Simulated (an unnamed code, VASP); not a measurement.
## H137ClO68: VASP beside the unnamed code

Wanted: the spread between two codes on one cell, functional and k mesh. The cell is taken from a series of runs on this material, whose earlier steps may have relaxed, scaled, displaced or heated it; both programs get it as it stands.

Calculated with the unnamed code; plane waves, with VASP 6.6.1 beside it; PBEsol.

**1. Set-up**

The cell holds 206 atoms: 68 O, 137 H and 1 Cl. Cell: a = 12.740 Å, b = 12.740 Å, c = 12.740 Å, α = 90.0°, β = 90.0°, γ = 90.0°.

**2. The unnamed code: single point, PBEsol**

The unnamed code runs on its default PAW (the set named soft_2) files.

A single point takes one fixed geometry, so differences don't come from the geometry; what else differs is listed under the comparison.

input.yaml reads:

```yaml
crystal:
  lattice:
    - [12.74011, 0.0, 0.0]
    - [0.0, 12.74011, 0.0]
    - [0.0, 0.0, 12.74011]
  atoms:
    - { symbol: O, position: [0.39241, 0.48883, 0.14997] }
    - { symbol: H, position: [0.46086, 0.51865, 0.12827] }
    - { symbol: H, position: [0.34676, 0.49929, 0.08843] }
    - { symbol: H, position: [0.35812, 0.54746, 0.19111] }
    - { symbol: O, position: [0.51365, 0.28742, 0.67234] }
    - { symbol: H, position: [0.49131, 0.33169, 0.73318] }
    - { symbol: H, position: [0.58439, 0.25668, 0.68693] }
    - { symbol: O, position: [0.03731, 0.09216, 0.61208] }
    - { symbol: H, position: [0.05103, 0.1592, 0.57362] }
    - { symbol: H, position: [0.01912, 0.1081, 0.68676] }
    - { symbol: O, position: [0.64948, 0.97298, 0.00142] }
    - { symbol: H, position: [0.64489, 0.01281, 0.93394] }
    - { symbol: H, position: [0.69851, 0.00993, 0.05032] }
    - { symbol: O, position: [0.65608, 0.17157, 0.8276] }
    - { symbol: H, position: [0.58476, 0.17814, 0.85971] }
    - { symbol: H, position: [0.71019, 0.19642, 0.87874] }
    - { symbol: O, position: [0.86133, 0.80875, 0.25357] }
    - { symbol: H, position: [0.79552, 0.79218, 0.293] }
    - { symbol: H, position: [0.88126, 0.88361, 0.2662] }
    - { symbol: O, position: [0.23013, 0.67461, 0.42763] }
    - { symbol: H, position: [0.25662, 0.60129, 0.43679] }
    - { symbol: H, position: [0.19111, 0.69658, 0.49209] }
    - { symbol: O, position: [0.07861, 0.3063, 0.11531] }
    - { symbol: H, position: [0.1494, 0.27305, 0.10866] }
    - { symbol: H, position: [0.02416, 0.25041, 0.12387] }
    - { symbol: O, position: [0.19208, 0.39775, 0.30217] }
    - { symbol: H, position: [0.16234, 0.35649, 0.24239] }
    - { symbol: H, position: [0.13683, 0.40792, 0.35699] }
    - { symbol: O, position: [0.44464, 0.93447, 0.00223] }
    - { symbol: H, position: [0.52193, 0.9476, 0.00597] }
[... 170 atom lines left out ...]
    - { symbol: H, position: [0.90666, 0.10257, 0.12035] }
    - { symbol: H, position: [0.02204, 0.05025, 0.13978] }
    - { symbol: O, position: [0.78348, 0.27237, 0.95154] }
    - { symbol: H, position: [0.85685, 0.29015, 0.93006] }
    - { symbol: H, position: [0.77406, 0.28798, 0.02789] }
    - { symbol: Cl, position: [0.79372, 0.31883, 0.19213] }
kpoints:
  mp_grid: { grid: [1, 1, 1] }
hamiltonian:
  xc: pbesol
scf:
  occupations: { method: fixed }
output:
  forces: true
  stress: true
  populations: true
  dos:
    method: { smearing: { sigma: 0.15 } }
    de: 0.1
    projected: { site_lists: { Cl: [Cl], H: [H], O: [O] } }
  eigenvalues: true
  write_density: true
  write_potential: true
  volumetric_format: npy
```

Started as:

```console
dft run input.yaml --threads 8 --pin off --max-ram 15872MiB --backend cpu --events-out ev --progress --plain --runs-dir out
```

Numbers of over 12 decimals in the logs are rounded to 6 here.

Log:

```text
Engine: dft, aarch64-unknown-linux-gnu
Pseudopotentials: kind: paw
Pseudopotential: O, paw, valence charge 6, recommended cutoff 420 eV (normal), O.paw
Pseudopotential: H, paw, valence charge 1, recommended cutoff 420 eV (normal), H.paw
Pseudopotential: Cl, paw, valence charge 7, recommended cutoff 420 eV (normal), Cl.paw
Functional definition: PBEsol
  exchange = pbesol_x
  correlation = pbesol_c
Crystal: 206 atoms, lattice volume = 2067.852 Å³
Basis set: ecut = 420 eV, 40483 PW (Γ), exchange–correlation on 180×180×180 points (8 copies of the dense FFT grid, shifted against one another)
Bands: 482, of which v1, the nominal top of the filled ones, is band 276 counted from 1 (275 counted from 0)
Symmetry: 1 space group operations
Space group: P1 (ITA 1), of the structure as read, at distance tolerance 1.3e-4 Å
k-points: 1
Non-local potential: O, projectors of the file, l = 0: 2, l = 1: 2, l = 2: 1
Non-local potential: H, projectors of the file, l = 0: 2, l = 1: 1
Non-local potential: Cl, projectors of the file, l = 0: 2, l = 1: 2, l = 2: 2
PAW form: soft (Blöchl's): semilocal exchange-correlation on the pseudo side does not see the compensation charge
PAW frozen core: O, regenerated for the run's functional, and the local potential with it (the file was generated under x = pbe(κ = 0.804, μ = 0.219515), c = pbe(β = 0.066725))
PAW frozen core: Cl, regenerated for the run's functional, and the local potential with it (the file was generated under x = pbe(κ = 0.804, μ = 0.219515), c = pbe(β = 0.066725))
PAW one-centre angular grid: O, 110 points (default); XC on 64 Gauss nodes
PAW one-centre angular grid: H, 110 points (default); XC on 64 Gauss nodes
PAW one-centre angular grid: Cl, 110 points (default); XC on 64 Gauss nodes
Initial density: superposition of atomic densities (neutral atoms: chi_scale 0, normalization atom), corrected by the library's trained network
Initial wavefunctions: pseudopotential atomic-orbital guess
Functional: x = pbesol(κ = 0.804, μ = 0.123457), c = pbesol(β = 0.046)
SCF iter   1: F=—  HF=-41373.675580 eV  |F-HF|=—  |Δ(HF+E_count)|=         —  Δρ=5.96e-3  dr2=5.65e-1  ethr=1.77e-3  ⟨swp⟩=5.0  Hψ=1700  notcnv=0  defer=203
preconditioner: auto → Resta (q_TF=auto, 2.189 Å⁻¹)  ε∞=2.2  [insulator: Δε(μ)=4.077 eV  Ē_g=17.592 eV  n_scr=364 (ndim 8)  ℏωp=19.2 eV  f_vac=0.266  ε∞_Penn≈2.2]
SCF iter   2: F=—  HF=-41373.499161 eV  |F-HF|=—  |Δ(HF+E_count)|=   1.76e-1  Δρ=2.33e-3  dr2=8.10e-2  ethr=1.02e-4  ⟨swp⟩=2.0  Hψ=775  notcnv=0  defer=204
SCF iter   3: F=—  HF=-41373.477175 eV  |F-HF|=—  |Δ(HF+E_count)|=   2.20e-2  Δρ=1.03e-3  dr2=2.11e-2  ethr=1.47e-5  ⟨swp⟩=3.0  Hψ=557  notcnv=0  defer=204
SCF iter   4: F=—  HF=-41373.476812 eV  |F-HF|=—  |Δ(HF+E_count)|=   3.63e-4  Δρ=2.33e-4  dr2=1.11e-3  ethr=3.81e-6  ⟨swp⟩=3.0  Hψ=494  notcnv=0  defer=204
SCF iter   5: F=—  HF=-41373.477136 eV  |F-HF|=—  |Δ(HF+E_count)|=   3.23e-4  Δρ=1.53e-4  dr2=3.93e-4  ethr=2.02e-7  ⟨swp⟩=2.0  Hψ=561  notcnv=0  defer=204
SCF iter   6: F=—  HF=-41373.477161 eV  |F-HF|=—  |Δ(HF+E_count)|=   2.54e-5  Δρ=3.28e-5  dr2=2.33e-5  ethr=7.11e-8  ⟨swp⟩=2.0  Hψ=559  notcnv=0  defer=201
SCF iter   7: F=—  HF=-41373.477642 eV  |F-HF|=—  |Δ(HF+E_count)|=   4.81e-4  Δρ=1.10e-5  dr2=2.21e-6  ethr=4.22e-9  ⟨swp⟩=2.0  Hψ=690  notcnv=0  defer=200
SCF iter   8: F=—  HF=-41373.477644 eV  |F-HF|=—  |Δ(HF+E_count)|=   2.36e-6  Δρ=6.21e-6  dr2=6.06e-7  ethr=4.01e-10  ⟨swp⟩=2.0  Hψ=559  notcnv=0  defer=200
SCF iter   9: F=-41373.477645 eV  HF=-41373.477645 eV  |F-HF|=2.99e-8  |Δ(HF+E_count)|=   2.11e-7  Δρ=1.53e-6  dr2=5.11e-8  ethr=1.81e-11  ⟨swp⟩=19.0  Hψ=4640  notcnv=0
SCF 1 converged in 9 iterations: F = -41373.477645 eV  dr2 = 5.11e-8
  greatest PAW one-centre occupation: 0.903 electrons in one spin orbital (limit 2), on the Cl atom at site 205 (counted from 0), in its partial waves of l = 0
[...]
--- Löwdin populations: 206 sites ---
  site symbol       q [e]
     0      O      6.4839
     1      H      0.5689
     2      H      0.5792
     3      H      0.5898
     4      O      6.6932
     5      H      0.6051
     6      H      0.6058
     7      O      6.7293
     8      H      0.6211
     9      H      0.6286
    10      O      6.6933
    11      H      0.5995
    12      H      0.6082
    13      O      6.7391
    14      H      0.6235
    15      H      0.6197
    16      O      6.6812
    17      H      0.6069
    18      H      0.6120
    19      O      6.6881
    20      H      0.6113
    21      H      0.6057
    22      O      6.6906
    23      H      0.6071
[...]
198      H      0.6288
   199      O      6.6865
   200      H      0.6207
   201      H      0.6119
   202      O      6.6931
   203      H      0.6104
   204      H      0.6457
   205     Cl      7.5355
  spilling = 0.010800 (of n_electrons = 552.000000)
```

It took 38 s on 8 threads of Arm Neoverse N1, shared host; peak memory 2.9 GiB.

**3. VASP: single point, PBEsol**

The same cell, functional and mesh now go to VASP, with its own data sets.

Lines of VASP's logs that name or quote its potential files are left out.

INCAR reads:

```
SYSTEM = H137ClO68
PREC = Accurate
ENCUT = 600
EDIFF = 1E-06
NELM = 120
ISMEAR = 0
SIGMA = 0.01
LREAL = Auto
ALGO = Normal
GGA = PS
NBANDS = 420
LORBIT = 11
LWAVE = .FALSE.
LCHARG = .FALSE.
ISIF = 2
LASPH = .TRUE.
GGA_COMPAT = .FALSE.
EFERMI = MIDGAP
```

POSCAR reads:

```
H137ClO68
1.0
   12.7401100000      0.0000000000      0.0000000000
    0.0000000000     12.7401100000      0.0000000000
    0.0000000000      0.0000000000     12.7401100000
O H Cl
68 137 1
Direct
    0.3924100000      0.4888300000      0.1499700000
    0.5136500000      0.2874200000      0.6723400000
    0.0373100000      0.0921600000      0.6120800000
    0.6494800000      0.9729800000      0.0014200000
    0.6560800000      0.1715700000      0.8276000000
    0.8613300000      0.8087500000      0.2535700000
    0.2301300000      0.6746100000      0.4276300000
    0.0786100000      0.3063000000      0.1153100000
    0.1920800000      0.3977500000      0.3021700000
    0.4446400000      0.9344700000      0.0022300000
    0.9982300000      0.3371600000      0.9076000000
    0.5933400000      0.2057200000      0.3471300000
    0.9737100000      0.4949600000      0.1510300000
    0.1349400000      0.6524500000      0.9566700000
    0.0930900000      0.4426900000      0.7486200000
    0.2810300000      0.0683600000      0.9389200000
    0.4707400000      0.2195100000      0.9349600000
    0.4336400000      0.6444300000      0.9790000000
    0.2769900000      0.6509700000      0.2159200000
    0.7025900000      0.5294900000      0.3218600000
    0.7387100000      0.1022900000      0.4642400000
    0.6241300000      0.7216700000      0.9252000000
    0.2184100000      0.9567900000      0.3376800000
    0.9970600000      0.7021200000      0.1229800000
    0.5808900000      0.4560900000      0.0382500000
    0.0905900000      0.2764700000      0.5133600000
    0.0554800000      0.9197400000      0.1920700000
    0.7222300000      0.8555800000      0.4167900000
    0.3802800000      0.8725800000      0.2056200000
    0.7100800000      0.5854700000      0.7627400000
[... 170 atom lines left out ...]
    0.7166900000      0.6728000000      0.1180400000
    0.9066600000      0.1025700000      0.1203500000
    0.0220400000      0.0502500000      0.1397800000
    0.8568500000      0.2901500000      0.9300600000
    0.7740600000      0.2879800000      0.0278900000
    0.7937200000      0.3188300000      0.1921300000
```

KPOINTS reads:

```
Automatic mesh
0
Gamma
1 1 1
0 0 0
```

PAW data sets: O, H and Cl (PBE family, release 64).

Started as:

```console
export OMP_NUM_THREADS=3
mpirun -np 1 vasp_gam
```

Log:

```text
[banner, memory and clock lines left out]
running    1 mpi-ranks, on    1 nodes
[...]
Offloading initialized ...    1 GPUs detected
[...]
|                                                                             |
|               ----> ADVICE to this user running VASP <----                  |
|                                                                             |
|     You enforced a specific xc type in the INCAR file but a different       |
|     [... a line on the potential file left out ...]
|     I HOPE YOU KNOW WHAT YOU ARE DOING!                                     |
|                                                                             |

 LDA part: xc-table for (Slater+PW92), standard interpolation
 POSCAR, INCAR and KPOINTS ok, starting setup
[...]
entering main loop
       N       E                     dE             d eps       ncg     rms          rms(c)
DAV:   1     0.469857311326E+04    0.46986E+04   -0.32194E+05   872   0.137E+03
DAV:   2    -0.579344921123E+03   -0.52779E+04   -0.50331E+04  1044   0.317E+02
DAV:   3    -0.109282128147E+04   -0.51348E+03   -0.50938E+03  1032   0.102E+02
DAV:   4    -0.110182998909E+04   -0.90087E+01   -0.89796E+01  1016   0.147E+01
[...]
DAV:  17    -0.101158115331E+04   -0.95472E-05   -0.93485E-05   976   0.205E-02    0.161E-02
DAV:  18    -0.101158115337E+04   -0.61777E-07   -0.20033E-05   968   0.104E-02    0.611E-03
DAV:  19    -0.101158115369E+04   -0.31262E-06   -0.55912E-06  1032   0.695E-03
   1 F= -.10115812E+04 E0= -.10115812E+04  d E =0.000000E+00
```

From OUTCAR (step 3):

```text
  FREE ENERGIE OF THE ION-ELECTRON SYSTEM (eV)
  ---------------------------------------------------
  free  energy   TOTEN  =     -1011.5811536853 eV

  energy  without entropy=    -1011.5811536853  energy(sigma->0) =    -1011.58115369
```

The run ends at a pressure of -2.73 GPa, with forces up to 2.4 eV/Å.

**4. Side by side**

Known differences besides the potentials themselves: fixed occupations in the unnamed code, narrow Gaussian smearing in VASP; the cutoff is 420 eV in the unnamed code and 600 eV in VASP (PREC = Accurate, projectors in real space); the unnamed code makes its cores anew for this functional, VASP keeps those of its PBE data sets. Total energies have different zeros and are not compared.

Both answers:

```tsv
quantity	unnamed code	VASP	difference
pressure (GPa)	-2.68	-2.73	+0.05
gap on the k mesh (eV)	4.029	4.005	+0.023
```

Forces on 9 of the 206 atoms, those with the largest forces and the largest differences (eV/Å; atoms numbered as in POSCAR):

```tsv
atom	unnamed code x, y, z	VASP x, y, z
H70	-1.072, -0.626, -1.902	-1.152, -0.663, -1.998
H71	-0.301, 0.923, 0.948	-0.354, 0.964, 1.031
H119	0.072, 1.447, -0.096	0.070, 1.351, -0.081
H129	-0.289, -0.021, 1.465	-0.330, -0.019, 1.364
H139	-0.440, 0.117, 0.054	-0.436, 0.229, 0.102
H173	-0.362, 0.437, -1.274	-0.252, 0.433, -1.278
H179	-0.445, 0.764, 1.067	-0.435, 0.712, 0.983
H185	0.271, 0.337, 0.583	0.175, 0.375, 0.645
H192	-0.992, 0.870, 0.344	-0.917, 0.810, 0.306
```

The forces differ by 54 meV/Å r.m.s., which is 12.0 % of the r.m.s. force of 0.453 eV/Å (both taken over all components). A gap on the mesh is an upper bound, since the band edges may lie between its points.

**5. Outcome**

```
r.m.s. force difference (single point, PBEsol) : 12 % of the r.m.s. force
```

What this shows: The r.m.s. force difference is 12 % of the r.m.s. force (single point, PBEsol), beyond the 3 % picked in this series as the mark of a large difference. What causes the difference of the single point, PBEsol pair stays open here. Such differences can come from data sets, numerical settings and the points named under the comparisons, not from the functional's error against experiment.

[Lines on the potential files, build, host, timing and source positions are cut from VASP's logs without a mark.]

[Logs are printed without paths, hosts, clocks, repeated set-up lines and the standing remarks that a program may print on its own settings, such as how far it seeks lower states.]

[Hosts, paths, dates, database ids (printed as entryN), source tags and the programs' standing remarks are cut or masked in the printed files.]

[VASP runs that did not converge can be left out without a line of their own.]
